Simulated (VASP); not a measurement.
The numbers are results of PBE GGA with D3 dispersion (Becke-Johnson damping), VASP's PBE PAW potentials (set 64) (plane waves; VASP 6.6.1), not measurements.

Input for VASP

**KPOINTS**
```
Automatic mesh
0
Gamma
6 6 1
0 0 0
```

### POSCAR
```
C on Ag
1
    4.9200000000     0.0000000000     0.0000000000
   -2.4600000000     4.2608450000     0.0000000000
    0.0000000000     0.0000000000    24.9840880000
Ag C
12 8
Direct
  0.0000000000   0.0000000000   0.2969726217
  0.3333330000   0.9999011189   0.3910612462
  0.3333330000   0.3327569604   0.4844892398
  0.0000000000   0.0000000000   0.5792155250
  0.3333330000   0.6666670000   0.2966957133
  0.6665681189   0.6666670000   0.3910612462
  0.6672430396   0.0005760396   0.4844892398
  0.3333330000   0.6666670000   0.5785547153
  0.6666670000   0.3333330000   0.2969726217
  0.0000988811   0.3334318811   0.3910612462
  0.9994239604   0.6666670000   0.4844892398
  0.6666670000   0.3333330000   0.5792155250
  0.6666670000   0.3333330000   0.7059131602
  0.4991551704   0.4994894535   0.7059872499
  0.6663327169   0.8338435465   0.7059872499
  0.5005105465   0.9996657169   0.7059872499
  0.1675118296   0.3336672831   0.7059872499
  0.0003342831   0.5008448296   0.7059872499
  0.1661564535   0.8324881704   0.7059872499
  0.0000000000   0.0000000000   0.7059131602
```

### INCAR
```
SYSTEM = C on Ag
PREC = Normal; ENCUT = 450; LREAL = Auto
LASPH = .TRUE.; SYMPREC = 1E-4
EDIFF = 1E-6; NELM = 100; NELMIN = 4
ALGO = Normal; LMAXMIX = 4
ISMEAR = 1; SIGMA = 0.1
GGA = PE; IVDW = 12
LWAVE = .FALSE.; LCHARG = .FALSE.; LORBIT = 11
LVHAR = .TRUE.
DIPOL = 0.5 0.5 0.5
LDIPOL = .TRUE.; IDIPOL = 3
```

POTCAR, in this order: Ag C (PBE.64 set). Program: vasp_std. Read from the step before: WAVECAR.

The run wrote:

File OUTCAR:
```
 ion  position               nearest neighbor table
   1  0.000  0.000  0.297-   9 2.84   9 2.84   9 2.84   5 2.84   5 2.84   5 2.84   2 2.87   6 2.87
                            10 2.87
   2  0.333  1.000  0.391-   6 2.84  10 2.84   6 2.84  10 2.84  10 2.84   6 2.84   3 2.85  11 2.85
                             7 2.85   1 2.87   9 2.87   5 2.87
   3  0.333  0.333  0.484-   7 2.84  11 2.84   7 2.84  11 2.84  11 2.85   7 2.85   2 2.85  10 2.85
                             6 2.85   8 2.87   4 2.88  12 2.88
   4  0.000  0.000  0.579-  12 2.84  12 2.84  12 2.84   8 2.84   8 2.84   8 2.84   7 2.88   3 2.88
                            11 2.88
   5  0.333  0.667  0.297-   1 2.84   9 2.84   9 2.84   1 2.84   1 2.84   9 2.84   2 2.87  10 2.87
                             6 2.87
   6  0.667  0.667  0.391-   2 2.84  10 2.84   2 2.84  10 2.84  10 2.84   2 2.84  11 2.85   7 2.85
                             3 2.85   1 2.87   9 2.87   5 2.87
   7  0.667  0.001  0.484-   3 2.84  11 2.84   3 2.84  11 2.84  11 2.85   3 2.85  10 2.85   6 2.85
                             2 2.85   8 2.87   4 2.88  12 2.88
   8  0.333  0.667  0.579-   4 2.84  12 2.84  12 2.84   4 2.84   4 2.84  12 2.84  11 2.87   7 2.87
                             3 2.87
   9  0.667  0.333  0.297-   1 2.84   1 2.84   1 2.84   5 2.84   5 2.84   5 2.84  10 2.87   2 2.87
                             6 2.87
  10  0.000  0.333  0.391-   6 2.84   2 2.84   2 2.84   6 2.84   6 2.84   2 2.84   7 2.85   3 2.85
                            11 2.85   9 2.87   1 2.87   5 2.87
  11  0.999  0.667  0.484-   7 2.84   3 2.84   3 2.84   7 2.84   7 2.85   3 2.85   6 2.85   2 2.85
                            10 2.85   8 2.87   4 2.88  12 2.88
  12  0.667  0.333  0.579-   4 2.84   4 2.84   4 2.84   8 2.84   8 2.84   8 2.84   7 2.88  11 2.88
                             3 2.88
  13  0.667  0.333  0.706-  16 1.42  18 1.42  14 1.42
  14  0.499  0.499  0.706-  17 1.41  13 1.42  15 1.42
  15  0.666  0.834  0.706-  16 1.41  20 1.42  14 1.42
  16  0.501  1.000  0.706-  15 1.41  13 1.42  19 1.42
  17  0.168  0.334  0.706-  14 1.41  20 1.42  18 1.42
  18  0.000  0.501  0.706-  19 1.41  13 1.42  17 1.42
  19  0.166  0.832  0.706-  18 1.41  20 1.42  16 1.42
  20  0.000  0.000  0.706-  15 1.42  17 1.42  19 1.42
  LATTYP: Found a hexagonal cell.
 ALAT       =     4.9200000000
 C/A-ratio  =     5.0780666667
 Subroutine PRICEL returns:
 Original cell was already a primitive cell.
 Subroutine GETGRP returns: Found  6 space group operations
The static configuration has the point symmetry C_3 .
...
```

**OSZICAR**
```
       N       E                     dE             d eps       ncg     rms          rms(c)
DAV:   1    -0.103959536625E+03   -0.10396E+03   -0.19329E-03  1788   0.357E-01    0.586E-02
DAV:   2    -0.103961416480E+03   -0.18799E-02   -0.22306E-02  1910   0.121E+00    0.152E-01
DAV:   3    -0.103959181158E+03    0.22353E-02   -0.11639E-02  1954   0.855E-01    0.349E-03
DAV:   4    -0.103959186113E+03   -0.49554E-05   -0.46970E-05  1454   0.200E-02    0.173E-03
DAV:   5    -0.103959186150E+03   -0.36762E-07   -0.10139E-06   922   0.449E-03
   1 F= -.11104429E+03 E0= -.11104120E+03  d E =-.925318E-02
```

### OUTCAR
```
------------------------ aborting loop because EDIFF is reached ----------------------------------------
 Edisp (eV)   -7.08510
  FORCE on cell =-STRESS in cart. coord.  units (eV):
  Direction    XX          YY          ZZ          XY          YZ          ZX
  --------------------------------------------------------------------------------------
  Total       5.40660     5.40660     1.63075     0.00000     0.00000     0.00000
  in kB      16.53905    16.53905     4.98854     0.00000     0.00000     0.00000
  external pressure =       12.69 kB  Pullay stress =        0.00 kB
  volume of cell :      523.75
      direct lattice vectors                 reciprocal lattice vectors
     4.920000000  0.000000000  0.000000000     0.203252033  0.117347615  0.000000000
    -2.460000000  4.260845000  0.000000000     0.000000000  0.234695231  0.000000000
     0.000000000  0.000000000 24.984088000     0.000000000  0.000000000  0.040025475
 POSITION                                       TOTAL-FORCE (eV/Angst)
 -----------------------------------------------------------------------------------
      0.00000      0.00000      7.41959        -0.000000      0.000000     -0.114739
     -0.81976      4.26042      9.77031        -0.001803      0.003124      0.024030
      0.82142      1.41783     12.10452        -0.002423      0.004197      0.047215
      0.00000      0.00000     14.47117        -0.000000      0.000000     -0.005014
     -0.00000      2.84056      7.41267        -0.000000      0.000000     -0.087941
      1.63951      2.84056      9.77031         0.003607      0.000000      0.024030
      3.28142      0.00245     12.10452        -0.002423     -0.004197      0.047215
     -0.00000      2.84056     14.45466        -0.000000      0.000000     -0.011513
      2.46000      1.42028      7.41959        -0.000000      0.000000     -0.114739
     -0.81976      1.42070      9.77031        -0.001803     -0.003124      0.024030
      3.27717      2.84056     12.10452         0.004847      0.000000      0.047215
      2.46000      1.42028     14.47117        -0.000000      0.000000     -0.005014
      2.46000      1.42028     17.63660        -0.000000      0.000000     -0.029698
      1.22710      2.12825     17.63845         0.219513      0.213236      0.030770
      1.22710      3.55288     17.63845         0.219513     -0.213236      0.030770
      0.00333      4.25942     17.63845        -0.294424      0.083486      0.030770
      0.00334      1.42170     17.63845        -0.294424     -0.083486      0.030770
     -1.23043      2.13402     17.63845         0.074911     -0.296722      0.030770
     -1.23043      3.54710     17.63845         0.074911      0.296722      0.030770
      0.00000      0.00000     17.63660        -0.000000      0.000000     -0.029698
 -----------------------------------------------------------------------------------
    total drift:                               -0.001861      0.001085     -0.033800
  FREE ENERGIE OF THE ION-ELECTRON SYSTEM (eV)
  ---------------------------------------------------
  free  energy   TOTEN  =      -111.0442884028 eV

  energy  without entropy=     -111.0350352198  energy(sigma->0) =     -111.04120401

 total charge

# of ion       s       p       d       tot
------------------------------------------
    1        0.442   0.246   9.172   9.859
    2        0.431   0.319   9.170   9.920
    3        0.429   0.318   9.171   9.918
    4        0.442   0.246   9.177   9.865
    5        0.441   0.245   9.172   9.858
    6        0.431   0.319   9.170   9.920
    7        0.429   0.318   9.171   9.918
    8        0.443   0.246   9.177   9.866
    9        0.442   0.246   9.172   9.859
   10        0.431   0.319   9.170   9.920
   11        0.429   0.318   9.171   9.918
   12        0.442   0.246   9.177   9.865
   13        0.866   1.792   0.000   2.658
   14        0.867   1.796   0.000   2.663
   15        0.867   1.796   0.000   2.663
   16        0.867   1.796   0.000   2.663
   17        0.867   1.796   0.000   2.663
   18        0.867   1.796   0.000   2.663
   19        0.867   1.796   0.000   2.663
   20        0.866   1.792   0.000   2.658
--------------------------------------------------
tot         12.164  17.742 110.071 139.977
```
(Selected blocks of OUTCAR.)

This is a static run at fixed positions: the electronic loop converged, but the structure is not relaxed, with forces of up to 0.31 eV/Å left on the carbon atoms.  At this cut-off the stress carries a Pulay error, which pulls relaxed volumes low.

The cell is a graphene layer on a four-layer silver slab, forced onto one in-plane lattice, which leaves strain in the stack.
